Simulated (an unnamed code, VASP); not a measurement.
# Cross-check of GaN ((4,0) GaN nanotube) between VASP and the unnamed code, part 2 of 2

Aim: how closely do two programs agree when they are given the same cell, functional and k mesh? Of the first pair: The structure shown is the start of the unnamed-code relaxation below; VASP solves that cell, so the two are compared at the walk's first step.

VASP 6.6.1 and the unnamed code.

So far: Set-up; the unnamed code: relaxation, PBE.

### 3. VASP: single point, PBE, start cell, pair 1

Level of this step: PBE; plane waves and PAW (Ga_d, N) (VASP).

The same cell, functional, mesh and smearing now go to VASP, with its own data sets.

Lines of VASP's logs that name or quote its potential files are left out.

File INCAR:

```
SYSTEM = GaN
PREC = Accurate
ENCUT = 520
EDIFF = 1E-06
NELM = 120
ISMEAR = -1
SIGMA = 0.05
LREAL = .FALSE.
ALGO = Normal
GGA = PE
NBANDS = 89
LORBIT = 11
LWAVE = .FALSE.
LCHARG = .FALSE.
ISIF = 2
LASPH = .TRUE.
GGA_COMPAT = .FALSE.
EFERMI = MIDGAP
KPAR = 4
```

File POSCAR:

```
GaN
1.0
   10.8800000000      0.0000000000      0.0000000000
    0.0000000000     10.8800000000      0.0000000000
    0.0000000000      0.0000000000      5.5500000000
Ga N
8 8
Direct
    0.3125000000      0.4999923713      0.0000000000
    0.4999923713      0.6874847426      0.0000000000
    0.4999923713      0.3125000000      0.0000000000
    0.6874847426      0.4999923713      0.0000000000
    0.3674152574      0.6325694853      0.5000000000
    0.3674152574      0.3674152574      0.5000000000
    0.6325694853      0.6325694853      0.5000000000
    0.6325694853      0.3674152574      0.5000000000
    0.3125000000      0.4999923713      0.3333333333
    0.4999923713      0.6874847426      0.3333333333
    0.4999923713      0.3125000000      0.3333333333
    0.6874847426      0.4999923713      0.3333333333
    0.3674152574      0.6325694853      0.8333333333
    0.3674152574      0.3674152574      0.8333333333
    0.6325694853      0.6325694853      0.8333333333
    0.6325694853      0.3674152574      0.8333333333
```

File KPOINTS:

```
Automatic mesh
0
Gamma
1 1 15
0 0 0
```

Potentials, in the order of the species: Ga_d and N (PBE family, release 64).

Started as:

```
> mpirun -np 4 vasp_std
```

Numbers of over 12 decimals in the logs are rounded to 6 here.

Output:

```text
[banner, memory and clock lines left out]
running    4 mpi-ranks, on    1 nodes
 distrk:  each k-point on    1 cores,    4 groups
 distr:  one band on    1 cores,    1 groups

 POSCAR found type information on POSCAR GaN
 POSCAR found :  2 types and      16 ions
 LDA part: xc-table for (Slater+PW92), standard interpolation
 POSCAR, INCAR and KPOINTS ok, starting setup
 FFT: planning ... GRIDC
 FFT: planning ... GRID_SOFT
 FFT: planning ... GRID
 WAVECAR not read
 entering main loop
       N       E                     dE             d eps       ncg     rms          rms(c)
DAV:   1     0.164943792918E+04    0.16494E+04   -0.63407E+04  1464   0.186E+03
DAV:   2     0.261305251002E+03   -0.13881E+04   -0.13340E+04  1720   0.501E+02
DAV:   3    -0.683394278543E+02   -0.32964E+03   -0.31861E+03  1880   0.210E+02
DAV:   4    -0.109271507131E+03   -0.40932E+02   -0.40226E+02  1776   0.709E+01
DAV:   5    -0.111585984217E+03   -0.23145E+01   -0.23060E+01  2120   0.188E+01    0.259E+01
DAV:   6    -0.846186451994E+02    0.26967E+02   -0.82107E+01  2432   0.717E+01    0.668E+00
DAV:   7    -0.858394599167E+02   -0.12208E+01   -0.20517E+01  1672   0.161E+01    0.670E+00
DAV:   8    -0.854789237249E+02    0.36054E+00   -0.21209E+00  1984   0.132E+01    0.249E+00
DAV:   9    -0.852242743786E+02    0.25465E+00   -0.60304E-01  1912   0.618E+00    0.127E+00
DAV:  10    -0.852464618620E+02   -0.22187E-01   -0.16654E-01  1568   0.293E+00    0.532E-01
DAV:  11    -0.852385355281E+02    0.79263E-02   -0.10727E-01  1771   0.238E+00    0.798E-01
DAV:  12    -0.852338746288E+02    0.46609E-02   -0.14010E-02  1856   0.130E+00    0.503E-01
DAV:  13    -0.852381918114E+02   -0.43172E-02   -0.69553E-03  1865   0.135E+00    0.159E-01
DAV:  14    -0.852421568114E+02   -0.39650E-02   -0.82210E-03  1784   0.923E-01    0.179E-01
DAV:  15    -0.852434830970E+02   -0.13263E-02   -0.22372E-03  2088   0.344E-01    0.144E-01
DAV:  16    -0.852464090981E+02   -0.29260E-02   -0.10422E-03  1566   0.170E-01    0.314E-02
DAV:  17    -0.852479563747E+02   -0.15473E-02   -0.47841E-04  1808   0.122E-01    0.302E-02
DAV:  18    -0.852483843544E+02   -0.42798E-03   -0.22272E-04  1768   0.106E-01    0.125E-02
DAV:  19    -0.852484476345E+02   -0.63280E-04   -0.28548E-05  1742   0.133E-01    0.643E-03
DAV:  20    -0.852484489504E+02   -0.13159E-05   -0.11413E-05  1646   0.448E-02    0.294E-03
DAV:  21    -0.852484528723E+02   -0.39219E-05   -0.16333E-06  1103   0.149E-02    0.136E-03
DAV:  22    -0.852484543571E+02   -0.14848E-05   -0.21437E-06  1038   0.153E-02    0.761E-04
DAV:  23    -0.852484551113E+02   -0.75416E-06   -0.62045E-07   960   0.113E-02
   1 F= -.85248455E+02 E0= -.85248454E+02  d E =-.198274E-05
```

OUTCAR, selected parts (step 3):

```text
ion  position               nearest neighbor table
   1  0.312  0.500  0.000-  14 1.81  13 1.81   9 1.85   2 2.88   3 2.88
   2  0.500  0.687  0.000-  13 1.81  15 1.81  10 1.85   4 2.88   1 2.88
   3  0.500  0.312  0.000-  14 1.81  16 1.81  11 1.85   4 2.88   1 2.88
   4  0.687  0.500  0.000-  16 1.81  15 1.81  12 1.85   2 2.88   3 2.88
   5  0.367  0.633  0.500-  10 1.81   9 1.81  13 1.85   7 2.88   6 2.88
   6  0.367  0.367  0.500-   9 1.81  11 1.81  14 1.85   8 2.88   5 2.88
   7  0.633  0.633  0.500-  10 1.81  12 1.81  15 1.85   8 2.88   5 2.88
   8  0.633  0.367  0.500-  12 1.81  11 1.81  16 1.85   7 2.88   6 2.88
   9  0.312  0.500  0.333-   6 1.81   5 1.81   1 1.85
  10  0.500  0.687  0.333-   5 1.81   7 1.81   2 1.85
  11  0.500  0.312  0.333-   6 1.81   8 1.81   3 1.85
  12  0.687  0.500  0.333-   8 1.81   7 1.81   4 1.85
  13  0.367  0.633  0.833-   2 1.81   1 1.81   5 1.85
  14  0.367  0.367  0.833-   1 1.81   3 1.81   6 1.85
  15  0.633  0.633  0.833-   2 1.81   4 1.81   7 1.85
  16  0.633  0.367  0.833-   4 1.81   3 1.81   8 1.85

  LATTYP: Found a simple tetragonal cell.
 ALAT       =    10.8800000000
 C/A-ratio  =     0.5101102941

 Subroutine GETGRP returns: Found  8 space group operations
 (whereof  2 operations were pure point group operations)

The static configuration has the point symmetry C_1h.
 The point group associated with its full space group is C_4v.

 Found      8 irreducible k-points:

   k-points           NKPTS =      8   k-points in BZ     NKDIM =      8   number of bands    NBANDS=     89

   dimension x,y,z NGX =    84 NGY =   84 NGZ =   42
   dimension x,y,z NGXF=   168 NGYF=  168 NGZF=   84

   ENCUT  =  520.0 eV  38.22 Ry    6.18 a.u.  20.23 20.23 10.32*2*pi/ulx,y,z

   NELECT =     144.0000    total number of electrons

 k-points in reciprocal lattice and weights: Automatic mesh
   0.00000000  0.00000000  0.00000000       0.067
   0.00000000  0.00000000  0.06666667       0.133
   0.00000000  0.00000000  0.13333333       0.133
   0.00000000  0.00000000  0.20000000       0.133
   0.00000000  0.00000000  0.26666667       0.133
   0.00000000  0.00000000  0.33333333       0.133
   0.00000000  0.00000000  0.40000000       0.133
   0.00000000  0.00000000  0.46666667       0.133

 average (electrostatic) potential at core
       1 -71.3141       2 -71.3141       3 -71.3141       4 -71.3141       5 -71.3163
       6 -71.3163       7 -71.3163       8 -71.3163       9 -69.3730      10 -69.3730
      11 -69.3730      12 -69.3730      13 -69.3614      14 -69.3614      15 -69.3614
      16 -69.3614

 E-fermi :  -1.3485

 k-point     1 :       0.0000    0.0000    0.0000
  band No.  band energies     occupation
    ...
     68      -2.6013      2.00000
     69      -2.2529      2.00000
     70      -2.2529      2.00000
     71      -2.1415      2.00000
     72      -2.1165      2.00000
     73      -0.7581      0.00001
     74      -0.1275      0.00000
     75       1.2282      0.00000
     76       1.2282      0.00000
     77       1.5381      0.00000
    ...

 k-point     2 :       0.0000    0.0000    0.0667
  band No.  band energies     occupation
    ...
     68      -2.6273      2.00000
     69      -2.2736      2.00000
     70      -2.2736      2.00000
     71      -2.1388      2.00000
     72      -2.1140      2.00000
     73      -0.6733      0.00000
     74      -0.1206      0.00000
     75       1.2324      0.00000
     76       1.2324      0.00000
     77       1.5393      0.00000
    ...

 k-point     3 :       0.0000    0.0000    0.1333
  band No.  band energies     occupation
    ...
     68      -2.7033      2.00000
     69      -2.3342      2.00000
     70      -2.3342      2.00000
     71      -2.1311      2.00000
     72      -2.1070      2.00000
     73      -0.4696      0.00000
     74      -0.0985      0.00000
     75       1.2483      0.00000
     76       1.2483      0.00000
     77       1.5442      0.00000
    ...

  Total       20.7272026     20.7272026      3.9343652      0.0000000     -0.0000000      0.0000000
  in kB       50.5475955     50.5475955      9.5947681      0.0000000     -0.0000000      0.0000000
  external PRESSURE =      36.8966530 kB  Pullay stress =       0.0000000 kB

  energy-cutoff  :      520.00
  volume of cell :      656.98
      direct lattice vectors                 reciprocal lattice vectors
    10.880000000  0.000000000  0.000000000     0.091911765  0.000000000  0.000000000
     0.000000000 10.880000000  0.000000000     0.000000000  0.091911765  0.000000000
     0.000000000  0.000000000  5.550000000     0.000000000  0.000000000  0.180180180

 POSITION                                       TOTAL-FORCE (eV/Angst)
 -----------------------------------------------------------------------------------
      3.40000      5.43992      0.00000        -0.412586     -0.000000      0.945143
      5.43992      7.47983      0.00000        -0.000000      0.412586      0.945143
      5.43992      3.40000      0.00000        -0.000000     -0.412586      0.945143
      7.47983      5.43992      0.00000         0.412586     -0.000000      0.945143
      3.99748      6.88236      2.77500        -0.296090      0.296090      0.960238
      3.99748      3.99748      2.77500        -0.296090     -0.296090      0.960238
      6.88236      6.88236      2.77500         0.296090      0.296090      0.960238
      6.88236      3.99748      2.77500         0.296090     -0.296090      0.960238
      3.40000      5.43992      1.85000        -2.127532     -0.000000     -0.952608
      5.43992      7.47983      1.85000        -0.000000      2.127532     -0.952608
      5.43992      3.40000      1.85000        -0.000000     -2.127532     -0.952608
      7.47983      5.43992      1.85000         2.127532     -0.000000     -0.952608
      3.99748      6.88236      4.62500        -1.507519      1.507519     -0.952773
      3.99748      3.99748      4.62500        -1.507519     -1.507519     -0.952773
      6.88236      6.88236      4.62500         1.507519      1.507519     -0.952773
      6.88236      3.99748      4.62500         1.507519     -1.507519     -0.952773
 -----------------------------------------------------------------------------------
    total drift:                               -0.000003     -0.000003      0.001231

  FREE ENERGIE OF THE ION-ELECTRON SYSTEM (eV)
  ---------------------------------------------------
  free  energy   TOTEN  =       -85.2484551113 eV

  energy  without entropy=      -85.2484531286  energy(sigma->0) =      -85.24845412

 total charge
# of ion       s       p       d       tot
------------------------------------------
    1        0.847   0.944  10.192  11.983
    2        0.847   0.944  10.192  11.983
    3        0.847   0.944  10.192  11.983
    4        0.847   0.944  10.192  11.983
    5        0.846   0.944  10.192  11.983
    6        0.846   0.944  10.192  11.983
    7        0.846   0.944  10.192  11.983
    8        0.846   0.944  10.192  11.983
    9        1.226   2.538   0.000   3.765
   10        1.226   2.538   0.000   3.765
   11        1.226   2.538   0.000   3.765
   12        1.226   2.538   0.000   3.765
   13        1.226   2.539   0.000   3.765
   14        1.226   2.539   0.000   3.765
   15        1.226   2.539   0.000   3.765
   16        1.226   2.539   0.000   3.765
--------------------------------------------------
tot         16.583  27.862  81.537 125.982

[... 3 further parts left out ...]
```

### 4. Comparison

Known differences besides the potentials themselves: the cutoff is 420 eV in the unnamed code and 520 eV in VASP. Total energies have different zeros and are not compared.

Forces on 7 of the 16 atoms, those with the largest forces and the largest differences (eV/Å; atoms numbered as in POSCAR):

| atom | unnamed code x, y, z | VASP x, y, z |
| --- | --- | --- |
| N9 | -2.148, 0.000, -0.963 | -2.128, 0.000, -0.953 |
| N10 | 0.000, 2.148, -0.963 | 0.000, 2.128, -0.953 |
| N11 | 0.000, -2.148, -0.963 | 0.000, -2.128, -0.953 |
| N13 | -1.522, 1.522, -0.963 | -1.508, 1.508, -0.953 |
| N14 | -1.522, -1.522, -0.963 | -1.508, -1.508, -0.953 |
| N15 | 1.522, 1.522, -0.963 | 1.508, 1.508, -0.953 |
| N16 | 1.522, -1.522, -0.963 | 1.508, -1.508, -0.953 |

The forces differ by 13 meV/Å r.m.s., which is 1.2 % of the r.m.s. force of 1.043 eV/Å (both taken over all components).

### 5. The unnamed code: relaxation, PBE

This run makes the geometry at which the two programs are then compared. The cell compared in this pair holds 636.98 Å³, against 656.98 Å³ for the pair before.

The structure compared here is the end of the unnamed-code relaxation.

This is the run of step 2 again, met here at its other cell.

### 6. VASP: single point, PBE, cell relaxed in part, pair 2

The same cell, functional, mesh and smearing now go to VASP, with its own data sets.

INCAR: that of step 3 with these lines changed.

```diff
@@ -2,3 +2,3 @@
 PREC = Accurate
-ENCUT = 520
+ENCUT = 600
 EDIFF = 1E-06
```

File POSCAR:

```
GaN
1.0
   10.8800000000      0.0000000000      0.0000000000
    0.0000000000     10.8800000000      0.0000000000
    0.0000000000      0.0000000000      5.3811009612
Ga N
8 8
Direct
    0.3081302835      0.4999923634      0.9947419229
    0.4999923634      0.6918544432      0.9947419229
    0.4999923634      0.3081302835      0.9947419229
    0.6918544432      0.4999923634      0.9947419229
    0.3642861960      0.6356985308      0.4947768772
    0.3642861960      0.3642861960      0.4947768772
    0.6356985308      0.6356985308      0.4947768772
    0.6356985308      0.3642861960      0.4947768772
    0.2860411367      0.4999923634      0.3385660394
    0.4999923634      0.7139435901      0.3385660394
    0.4999923634      0.2860411367      0.3385660394
    0.7139435901      0.4999923634      0.3385660394
    0.3486856083      0.6512991184      0.8385818265
    0.3486856083      0.3486856083      0.8385818265
    0.6512991184      0.6512991184      0.8385818265
    0.6512991184      0.3486856083      0.8385818265
```

KPOINTS is that of step 3.

Started as:

```
> mpirun -np 4 vasp_std
```

Output:

```text
[... set-up lines as in an earlier step ...]
 entering main loop
       N       E                     dE             d eps       ncg     rms          rms(c)
DAV:   1     0.170854178351E+04    0.17085E+04   -0.67736E+04  1545   0.205E+03
DAV:   2     0.303280971366E+03   -0.14053E+04   -0.13376E+04  1616   0.567E+02
DAV:   3    -0.563121540856E+02   -0.35959E+03   -0.34598E+03  1944   0.220E+02
DAV:   4    -0.105483140295E+03   -0.49171E+02   -0.48179E+02  1688   0.749E+01
[...]
DAV:  20    -0.874933906445E+02    0.11710E-05   -0.53737E-06  1520   0.145E-02    0.380E-03
DAV:  21    -0.874933921015E+02   -0.14570E-05   -0.96853E-07   952   0.157E-02    0.544E-04
DAV:  22    -0.874933929534E+02   -0.85186E-06   -0.71075E-07   952   0.823E-03
   1 F= -.87493393E+02 E0= -.87493393E+02  d E =-.718672E-07
```

OUTCAR, selected parts (step 6):

```text
  Total       -0.1847237     -0.1847237     -0.2816822     -0.0000000      0.0000000      0.0000000
  in kB       -0.4646268     -0.4646268     -0.7085020     -0.0000000      0.0000000      0.0000000
  external PRESSURE =      -0.5459185 kB  Pullay stress =       0.0000000 kB

 POSITION                                       TOTAL-FORCE (eV/Angst)
 -----------------------------------------------------------------------------------
      3.35246      5.43992      5.35281        -0.004392     -0.000000      0.015113
      5.43992      7.52738      5.35281        -0.000000      0.004392      0.015113
      5.43992      3.35246      5.35281        -0.000000     -0.004392      0.015113
      7.52738      5.43992      5.35281         0.004392     -0.000000      0.015113
      3.96343      6.91640      2.66244        -0.002955      0.002955      0.013712
      3.96343      3.96343      2.66244        -0.002955     -0.002955      0.013712
      6.91640      6.91640      2.66244         0.002955      0.002955      0.013712
      6.91640      3.96343      2.66244         0.002955     -0.002955      0.013712
      3.11213      5.43992      1.82186         0.001847      0.000000     -0.014326
      5.43992      7.76771      1.82186         0.000000     -0.001847     -0.014326
      5.43992      3.11213      1.82186        -0.000000      0.001847     -0.014326
      7.76771      5.43992      1.82186        -0.001847     -0.000000     -0.014326
      3.79370      7.08613      4.51249         0.000658     -0.000658     -0.014499
      3.79370      3.79370      4.51249         0.000658      0.000658     -0.014499
      7.08613      7.08613      4.51249        -0.000658     -0.000658     -0.014499
      7.08613      3.79370      4.51249        -0.000658      0.000658     -0.014499
 -----------------------------------------------------------------------------------
    total drift:                                0.000006      0.000000     -0.000608

  FREE ENERGIE OF THE ION-ELECTRON SYSTEM (eV)
  ---------------------------------------------------
  free  energy   TOTEN  =       -87.4933929534 eV

  energy  without entropy=      -87.4933928815  energy(sigma->0) =      -87.49339292

[... 1 part as in an earlier step ...]

[... 2 further parts left out ...]
[key lines of the parts left out:]
E-fermi :  -1.6967
```

### 7. Comparison

What differs besides the data sets and the points named for the pairs above, as far as they apply: the cutoff is 420 eV in the unnamed code and 600 eV in VASP; the unnamed code's pressure holds a Pulay correction, VASP's none. Total energies have different zeros and are not compared.

Both answers:

| quantity | unnamed code | VASP | difference |
| --- | --- | --- | --- |
| pressure (GPa) | 0.02 | -0.05 | +0.08 |
| gap on the k mesh (eV) | 1.661 | 1.652 | +0.009 |

The largest component of a force difference here is 14 meV/Å. A gap on the mesh is an upper bound, since the band edges may lie between its points.

### 8. Outcome

| Item | Value |
| --- | --- |
| r.m.s. force difference (single point, PBE, start cell, pair 1) | 1.2 % of the r.m.s. force |
| difference in gap on the k mesh (single point, PBE, cell relaxed in part, pair 2) | 0.0093 eV |
| r.m.s. force difference (single point, PBE, cell relaxed in part, pair 2) | 8.4 meV/Å |

What this shows: The r.m.s. force difference is 8.4 meV/Å (single point, PBE, cell relaxed in part, pair 2), within the 12 meV/Å picked in this series as the mark of a large difference. Such differences can come from data sets, numerical settings and the points named under the comparisons, not from the functional's error against experiment.

[Lines on the potential files, build, host, timing and source positions are cut from VASP's logs without a mark.]

[Logs are printed without paths, hosts, clocks, repeated set-up lines and the standing remarks that a program may print on its own settings, such as how far it seeks lower states.]

[Hosts, paths, dates, database ids (printed as entryN), source tags and the programs' standing remarks are cut or masked in the printed files.]

[VASP runs that did not converge can be left out without a line of their own.]
